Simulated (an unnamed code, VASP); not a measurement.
**SnSe2: VASP beside the unnamed code**

Aim: how closely do two programs agree when they are given the same cell, functional and k mesh? The cell is taken from a series of runs on this material, whose earlier steps may have relaxed, scaled, displaced or heated it; both programs get it as it stands.

Program: the unnamed code. Level of theory: plane waves, with VASP 6.6.1 beside it; PBE. Results are calculated unless marked as measured.

**1. The structure**

The cell holds 3 atoms: 1 Sn and 2 Se. Cell: a = 3.800 Å, b = 3.800 Å, c = 20.000 Å, α = 90.0°, β = 90.0°, γ = 120.0°. Vacuum lies along c.

**2. VASP: single point, PBE**

With cell and atoms fixed, the geometry can't cause a difference; cores, projectors, grids and the points listed under the comparison can.

Lines of VASP's logs that name or quote its potential files are left out.

Input file INCAR:

```
SYSTEM = SnSe2
PREC = Accurate
ENCUT = 400
EDIFF = 1E-06
NELM = 120
ISMEAR = 0
SIGMA = 0.1
LREAL = .FALSE.
ALGO = Normal
GGA = PE
NBANDS = 19
LORBIT = 11
LWAVE = .FALSE.
LCHARG = .FALSE.
ISIF = 2
LDIPOL = .TRUE.
IDIPOL = 3
DIPOL = 0.5 0.5 0.5
LVHAR = .TRUE.
LASPH = .TRUE.
GGA_COMPAT = .FALSE.
EFERMI = MIDGAP
NELMDL = -8
```

Input file POSCAR:

```
SnSe2
1.0
    3.8000000000      0.0000000000      0.0000000000
   -1.9000000000      3.2909000000      0.0000000000
    0.0000000000      0.0000000000     20.0000000000
Sn Se
1 2
Direct
    0.0000000000      0.0000000000      0.5000000000
    0.3333333333      0.6666666667      0.5765900000
    0.6666666667      0.3333333333      0.4234100000
```

Input file KPOINTS:

```
Automatic mesh
0
Gamma
6 6 1
0 0 0
```

PAW data sets: Sn_d and Se (PBE family, release 64).

Launch:

```bash
$ mpirun -np 1 vasp_std
```

Numbers of over 12 decimals in the logs are rounded to 6 here.

Log:

```text
[banner, memory and clock lines left out]
running    1 mpi-ranks, on    1 nodes
 distrk:  each k-point on    1 cores,    1 groups
 distr:  one band on    1 cores,    1 groups

 POSCAR found type information on POSCAR SnSe
 POSCAR found :  2 types and       3 ions
 LDA part: xc-table for (Slater+PW92), standard interpolation
 POSCAR, INCAR and KPOINTS ok, starting setup
 FFT: planning ... GRIDC
 FFT: planning ... GRID_SOFT
 FFT: planning ... GRID
 WAVECAR not read
 entering main loop
       N       E                     dE             d eps       ncg     rms          rms(c)
DAV:   1     0.163720316215E+03    0.16372E+03   -0.10298E+04   314   0.928E+02
DAV:   2     0.477630358327E+01   -0.15894E+03   -0.15602E+03   350   0.223E+02
DAV:   3    -0.116562084261E+02   -0.16433E+02   -0.16344E+02   339   0.883E+01
DAV:   4    -0.120433073676E+02   -0.38710E+00   -0.38678E+00   331   0.156E+01
DAV:   5    -0.120533971769E+02   -0.10090E-01   -0.10089E-01   365   0.247E+00
DAV:   6    -0.120538110861E+02   -0.41391E-03   -0.41391E-03   366   0.429E-01
DAV:   7    -0.120538246245E+02   -0.13538E-04   -0.13538E-04   389   0.582E-02
DAV:   8    -0.120538247742E+02   -0.14970E-06   -0.14976E-06   323   0.780E-03    0.520E+00
DAV:   9    -0.117825754978E+02    0.27125E+00   -0.54645E-01   408   0.804E+00    0.339E+00
DAV:  10    -0.117606994801E+02    0.21876E-01   -0.25944E-01   343   0.347E+00    0.560E-01
DAV:  11    -0.117558516806E+02    0.48478E-02   -0.29285E-02   355   0.187E+00    0.299E-01
DAV:  12    -0.117562241366E+02   -0.37246E-03   -0.27564E-03   307   0.320E-01    0.568E-02
DAV:  13    -0.117562209103E+02    0.32263E-05   -0.16445E-04   379   0.134E-01    0.296E-02
DAV:  14    -0.117562497720E+02   -0.28862E-04   -0.95739E-05   317   0.519E-02    0.926E-03
DAV:  15    -0.117562687110E+02   -0.18939E-04   -0.46932E-06   309   0.125E-02    0.832E-03
DAV:  16    -0.117563597326E+02   -0.91022E-04   -0.22614E-05   286   0.155E-02    0.480E-03
DAV:  17    -0.117564121903E+02   -0.52458E-04   -0.44369E-06   254   0.712E-03    0.388E-03
DAV:  18    -0.117564312965E+02   -0.19106E-04   -0.13614E-06   251   0.560E-03    0.179E-03
DAV:  19    -0.117564386190E+02   -0.73225E-05   -0.16585E-07   285   0.264E-03    0.779E-04
DAV:  20    -0.117564413288E+02   -0.27098E-05   -0.29918E-07   277   0.168E-03    0.953E-04
DAV:  21    -0.117564439893E+02   -0.26605E-05   -0.73155E-08   288   0.200E-03    0.331E-04
DAV:  22    -0.117564457341E+02   -0.17448E-05   -0.32725E-08   262   0.868E-04    0.339E-04
DAV:  23    -0.117564466482E+02   -0.91415E-06   -0.18740E-08   260   0.424E-04
   1 F= -.11756447E+02 E0= -.11756447E+02  d E =-.190388E-11
```

Parts of OUTCAR (step 2):

```text
ion  position               nearest neighbor table
   1  0.000  0.000  0.500-   2 2.68   3 2.68   3 2.68   2 2.68   3 2.68   2 2.68
   2  0.333  0.667  0.577-   1 2.68   1 2.68   1 2.68
   3  0.667  0.333  0.423-   1 2.68   1 2.68   1 2.68

  LATTYP: Found a hexagonal cell.
 ALAT       =     3.8000000000
 C/A-ratio  =     5.2631578947

 Subroutine GETGRP returns: Found 12 space group operations
 (whereof 12 operations were pure point group operations)

The static configuration has the point symmetry D_3d.

 Found      7 irreducible k-points:

   k-points           NKPTS =      7   k-points in BZ     NKDIM =      7   number of bands    NBANDS=     19

   dimension x,y,z NGX =    28 NGY =   28 NGZ =  140
   dimension x,y,z NGXF=    56 NGYF=   56 NGZF=  280

   ENCUT  =  400.0 eV  29.40 Ry    5.42 a.u.   6.20  6.20 32.61*2*pi/ulx,y,z

   NELECT =      26.0000    total number of electrons

 k-points in reciprocal lattice and weights: Automatic mesh
   0.00000000  0.00000000  0.00000000       0.028
   0.16666667 -0.00000000  0.00000000       0.167
   0.33333333  0.00000000  0.00000000       0.167
   0.50000000  0.00000000  0.00000000       0.083
   0.16666667  0.16666667  0.00000000       0.167
   0.33333333  0.16666667  0.00000000       0.333
   0.33333333  0.33333333  0.00000000       0.056

 dipolmoment           0.000000      0.000000      0.000000 electrons x Angstroem

 average (electrostatic) potential at core
       1-109.6692       2 -60.2888       3 -60.2888

 E-fermi :  -2.4768

 k-point     1 :       0.0000    0.0000    0.0000
  band No.  band energies     occupation
    ...
      9      -3.9503      2.00000
     10      -3.4998      2.00000
     11      -3.4998      2.00000
     12      -3.0655      2.00000
     13      -3.0655      2.00000
     14      -1.1671      0.00000
     15       0.1575      0.00000
     16       1.7481      0.00000
     17       1.7481      0.00000
     18       2.6737      0.00000
    ...

 k-point     2 :       0.1667   -0.0000    0.0000
  band No.  band energies     occupation
    ...
      9      -5.2715      2.00000
     10      -4.2235      2.00000
     11      -4.1989      2.00000
     12      -3.8069      2.00000
     13      -2.9535      2.00000
     14      -0.4801      0.00000
     15       1.0061      0.00000
     16       2.1363      0.00000
     17       2.3755      0.00000
     18       2.9737      0.00000
    ...

 k-point     3 :       0.3333    0.0000    0.0000
  band No.  band energies     occupation
    ...
      9      -6.8860      2.00000
     10      -5.2033      2.00000
     11      -5.0518      2.00000
     12      -3.5862      2.00000
     13      -3.1417      2.00000
     14      -1.4688      0.00000
     15       1.3896      0.00000
     16       2.6183      0.00000
     17       3.0732      0.00000
     18       3.6336      0.00000
    ...

  Total        2.3656880      2.3656929      2.6673607      0.0000000      0.0000000      0.0000000
  in kB       15.1544355     15.1544674     17.0869302      0.0000000      0.0000000      0.0000000
  external PRESSURE =      15.7986110 kB  Pullay stress =       0.0000000 kB

  energy-cutoff  :      400.00
  volume of cell :      250.11
      direct lattice vectors                 reciprocal lattice vectors
     3.800000000  0.000000000  0.000000000     0.263157895  0.151934121  0.000000000
    -1.900000000  3.290900000  0.000000000     0.000000000  0.303868243  0.000000000
     0.000000000  0.000000000 20.000000000     0.000000000  0.000000000  0.050000000

 POSITION                                       TOTAL-FORCE (eV/Angst)
 -----------------------------------------------------------------------------------
      0.00000      0.00000     10.00000         0.000000     -0.000000      0.000000
     -0.00000      2.19393     11.53180        -0.000000      0.000000      0.880507
      1.90000      1.09697      8.46820         0.000000      0.000000     -0.880507
 -----------------------------------------------------------------------------------
    total drift:                               -0.000000      0.000000      0.000000

  FREE ENERGIE OF THE ION-ELECTRON SYSTEM (eV)
  ---------------------------------------------------
  free  energy   TOTEN  =       -11.7564466482 eV

  energy  without entropy=      -11.7564466482  energy(sigma->0) =      -11.75644665

 vacuum level on the upper side and lower side of the slab         3.113         3.113

 total charge
# of ion       s       p       d       tot
------------------------------------------
    1        1.046   1.065  10.120  12.231
    2        1.480   2.343   0.028   3.851
    3        1.480   2.343   0.028   3.851
--------------------------------------------------
tot          4.006   5.751  10.176  19.933

[... 3 further parts left out ...]
```

The run ends at a pressure of 1.58 GPa, with forces up to 0.88 eV/Å.

**3. The unnamed code: single point, PBE**

The unnamed code runs on its default PAW (the set named soft_2) files.

The same cell, functional, mesh and smearing now go to the unnamed code, which takes its cutoff from its data sets.

Input file input.yaml:

```yaml
crystal:
  lattice:
    - [3.8, 0.0, 0.0]
    - [-1.9, 3.2909, 0.0]
    - [0.0, 0.0, 20.0]
  atoms:
    - { symbol: Sn, position: [0.0, 0.0, 0.5] }
    - { symbol: Se, position: [0.333333, 0.666667, 0.57659] }
    - { symbol: Se, position: [0.666667, 0.333333, 0.42341] }
  periodic: [true, true, false]
kpoints:
  mp_grid: { grid: [6, 6, 1] }
hamiltonian:
  xc: pbe
scf:
  occupations: { method: gaussian, width: 0.1 }
output:
  forces: true
  stress: true
  eigenvalues: true
```

Launch:

```bash
$ dft run input.yaml --threads 8 --pin off --max-ram 14336MiB --backend cpu --events-out ev --progress --plain --runs-dir out
```

Log:

```text
Warning: crystal.periodic: the lattice vector that does not repeat stood 0.000° off the slab's normal, 20.000 Å along it as the deck builds it. The run solves the slab on a vector along the normal, 29.927 Å long, with every atom where it was (on the deck's vector they left 16.94 Å outside them, and the widest stretch free of ions among them is 1.53 Å). A fractional position that the run reports is one of the run's ce [...]
Warning: the atoms were moved onto the symmetric positions of the space group found under crystal.symmetry.tolerance 1.0e-5 (fractional; no operation is sought that the atoms, as they stand in a round, miss by more than twice it, and no atom is moved by as much as it), and the run uses the moved positions. Before a round's move an operation carried an atom to 3.80e-6 Å from where it should land, the largest such dist [...]
crystal.periodic: the lattice vector that does not repeat stood 0.000° off the slab's normal, 20.000 Å along it as the deck builds it. The run solves the slab on a vector along the normal, 29.927 Å long, with every atom where it was (on the deck's vector they left 16.94 Å outside them, and the widest stretch free of ions among them is 1.53 Å). A fractional position that the run reports is one of the run's cell, which [...]
Engine: dft, aarch64-unknown-linux-gnu
Pseudopotentials: kind: paw
Pseudopotential: Sn, paw, valence charge 14, recommended cutoff 420 eV (normal), Sn.paw
Pseudopotential: Se, paw, valence charge 16, recommended cutoff 420 eV (normal), Se.paw
Functional definition: PBE
  parameter kappa = 0.804
  parameter beta = 0.066725
  exchange = pbe_x(kappa = kappa, mu = beta*pi^2/3)
  correlation = pbe_c(beta = beta)
Crystal: 3 atoms, lattice volume = 374.252 Å³
Basis set: ecut = 420 eV, 7301 PW (Γ), exchange–correlation on 54×54×432 points (8 copies of the dense FFT grid, shifted against one another)
Bands: 28, of which v1, the nominal top of the filled ones, is band 23 counted from 1 (22 counted from 0)
Symmetry: 12 space group operations
Space group: P-3m1 (ITA 164), of the structure as read, at distance tolerance 7.2e-5 Å
k-points: 7 of 36
Non-local potential: Sn, projectors of the file, l = 0: 2, l = 1: 2, l = 2: 2, l = 3: 2
Non-local potential: Se, projectors of the file, l = 0: 2, l = 1: 2, l = 2: 3, l = 3: 1
PAW form: soft (Blöchl's): semilocal exchange-correlation on the pseudo side does not see the compensation charge
PAW one-centre angular grid: Sn, 590 points (default); XC on 64 Gauss nodes
PAW one-centre angular grid: Se, 590 points (default); XC on 64 Gauss nodes
Initial density: superposition of atomic densities (neutral atoms: chi_scale 0, normalization atom), corrected by the library's trained network
Initial wavefunctions: pseudopotential atomic-orbital guess
Functional: x = pbe(κ = 0.804, μ = 0.219515), c = pbe(β = 0.066725)
SCF iter   1: F=—  HF=-16963.283423 eV  |F-HF|=—  |Δ(HF+E_count)|=         —  Δρ=7.36e-4  dr2=4.08e-3  ethr=1.77e-3  ⟨swp⟩=14.6  Hψ=1329  notcnv=0
preconditioner: auto → Resta (q_TF=auto, 1.924 Å⁻¹)  ε∞=1.6  [insulator: Δε(μ)=0.957 eV  Ē_g=9.927 eV  σ=0.100 eV  W_gap=1.00  n_scr=36 (ndim 8)  ℏωp=7.7 eV  f_vac=0.776  D(μ)=0.00/eV (n_scr^D=0)  ε∞_Penn≈1.6  vacuum switching on, ρ_ref=7.1e-3 e/Å³]
SCF iter   2: F=—  HF=-16963.281239 eV  |F-HF|=—  |Δ(HF+E_count)|=   2.18e-3  Δρ=3.92e-4  dr2=1.05e-3  ethr=8.86e-6  ⟨swp⟩=4.7  Hψ=570  notcnv=0  defer=5
SCF iter   3: F=—  HF=-16963.281418 eV  |F-HF|=—  |Δ(HF+E_count)|=   1.79e-4  Δρ=2.04e-4  dr2=1.19e-4  ethr=2.28e-6  ⟨swp⟩=2.9  Hψ=245  notcnv=0  defer=5
SCF iter   4: F=—  HF=-16963.281862 eV  |F-HF|=—  |Δ(HF+E_count)|=   4.44e-4  Δρ=8.46e-5  dr2=2.23e-5  ethr=2.59e-7  ⟨swp⟩=3.1  Hψ=343  notcnv=0  defer=5
SCF iter   5: F=—  HF=-16963.281894 eV  |F-HF|=—  |Δ(HF+E_count)|=   3.20e-5  Δρ=3.70e-5  dr2=4.55e-6  ethr=4.86e-8  ⟨swp⟩=2.9  Hψ=293  notcnv=0  defer=5
SCF iter   6: F=—  HF=-16963.281894 eV  |F-HF|=—  |Δ(HF+E_count)|=   1.57e-7  Δρ=7.80e-6  dr2=2.11e-7  ethr=9.90e-9  ⟨swp⟩=3.9  Hψ=460  notcnv=0  defer=5
SCF iter   7: F=-16963.281894 eV  HF=-16963.281894 eV  |F-HF|=4.37e-8  |Δ(HF+E_count)|=   4.81e-8  Δρ=2.47e-6  dr2=2.39e-8  ethr=2.17e-10  ⟨swp⟩=17.4  Hψ=1123  notcnv=0
SCF 1 converged in 7 iterations: F = -16963.281894 eV  dr2 = 2.39e-8
  greatest PAW one-centre occupation: 1.000 electrons in one spin orbital (limit 2), on the Se atom at site 2 (counted from 0), in its partial waves of l = 2
SCF converged after 7 iterations
Free energy (F): -16963.281894 eV
Harris-Foulkes:  -16963.281894 eV  (|F-HF|=4.37e-8)
Internal energy: -16963.281894 eV  (E = F + TS)
E sigma→0 (E₀):  -16963.281894 eV
Fermi energy:    -5.583611 eV
--- Per-component energies (eV) ---
  E_band       = -1502.203820
  E_kinetic    = 426.534933
  E_local      = -96187.883601  (includes V_loc(G=0)·N_el)
  E_nonlocal   = -1222.549721
  E_hartree    = 47849.338874
  E_xc         = -590.236069
  E_vxc        = -291.874079  (∫ρ·V_xc dr)
  E_paw        = -7963.983949  (= ΣΔE_a)
  E_vpaw       = 74.900156  (= ΣTr[D̂ρ^β])
  E_aug_tail   = -0.001215  (compensation charges beyond the density's cutoff)
  E_ewald      = 40725.498855
  E_smearing   = -0.000000  (= −TS)
  E_closure    = 0.000000  (closes the sum)
  Σ components = -16963.281894   (vs F -16963.281894, Δ=0.00e0)
--- Forces (eV/Å), atoms counted from 1 ---
  atom   1  Sn     0.00000000     0.00000000     0.00000000
  atom   2  Se     0.00000000     0.00000000     0.86304438
  atom   3  Se    -0.00000000    -0.00000000    -0.86304438
  max |Σ_I F_I| component: 0.00e0 eV/Å
--- 2D stress c σ (N/m, compression-positive) ---
        3.001528       0.000000       0.000000
        0.000000       3.001528       0.000000
        0.000000       0.000000       0.000000
  P = ½ c Tr σ = 3.0015 N/m
--- Band table (eV; the first three rows and the last of 7) ---
  k-point 0: bands = [... 19 lower, -6.6102, -6.6102, -6.1773, -6.1773, -4.2727, -2.9476, -1.3573, -1.3573, ... 1 higher]
  k-point 1: bands = [... 19 lower, -7.3327, -7.3098, -6.9202, -6.0659, -3.5893, -2.1000, -0.9720 (-0.9720°), -0.7312, ... 1 higher]
  k-point 2: bands = [... 19 lower, -8.3155, -8.1601, -6.7000, -6.2542, -4.5778, -1.7155, -0.4890, -0.0352, ... 1 higher]
  k-point 6: bands = [... 19 lower, -9.8513, -9.4375, -6.8309, -6.8309, -3.8885, -0.4180, -0.4180, 0.9092, ... 1 higher]
  ° read free of the cell's end (the report's vacuum.weakly_bound_levels)
```

The job ended after 0.93 s (8 threads of Arm Neoverse V2, shared host).

In the SCF lines HF is the Harris–Foulkes energy and dr2 the Hartree energy of the density residual, in eV; the loop may stop once dr2 is under the threshold and the program's other checks hold. Hψ counts applications of the Hamiltonian.

**4. Comparison**

Known differences besides the potentials themselves: the unnamed code cuts the interaction across the vacuum, VASP repeats the sheet with a dipole correction (LDIPOL); the data sets hold 46 valence electrons in the unnamed code (on its default PAW (the set named soft_2) files) and 26 in VASP; the cutoff is 420 eV in the unnamed code and 400 eV in VASP. Total energies have different zeros and are not compared.

Compared:

| quantity | unnamed code | VASP | difference |
| --- | --- | --- | --- |
| gap on the k mesh (eV) | 0.957 | 0.953 | +0.004 |

Forces (eV/Å; atoms numbered as in POSCAR):

| atom | unnamed code x, y, z | VASP x, y, z |
| --- | --- | --- |
| Sn1 | 0.000, 0.000, 0.000 | 0.000, 0.000, 0.000 |
| Se2 | 0.000, 0.000, 0.863 | 0.000, 0.000, 0.881 |
| Se3 | 0.000, 0.000, -0.863 | 0.000, 0.000, -0.881 |

The forces differ by 8.2 meV/Å r.m.s., which is 2.0 % of the r.m.s. force of 0.415 eV/Å (both taken over all components). A gap on the mesh is an upper bound, since the band edges may lie between its points. Where the cell holds vacuum, a pressure given here is an average over it and none of the material.

**5. Results**

| Item | Value |
| --- | --- |
| r.m.s. force difference (single point, PBE) | 2.0 % of the r.m.s. force |

**Reading.** The r.m.s. force difference is 2.0 % of the r.m.s. force (single point, PBE), within the 3 % picked in this series as the mark of a large difference. The data sets hold unlike numbers of valence electrons (46 in the unnamed code and 26 in VASP), so part of the differences may come from the potentials. Such differences can come from data sets, numerical settings and the points named under the comparisons, not from the functional's error against experiment.

[Lines on the potential files, build, host, timing and source positions are cut from VASP's logs without a mark.]

[Logs are printed without paths, hosts, clocks, repeated set-up lines and the standing remarks that a program may print on its own settings, such as how far it seeks lower states.]

[Hosts, paths, dates, database ids (printed as entryN), source tags and the programs' standing remarks are cut or masked in the printed files.]

[VASP runs that did not converge can be left out without a line of their own.]
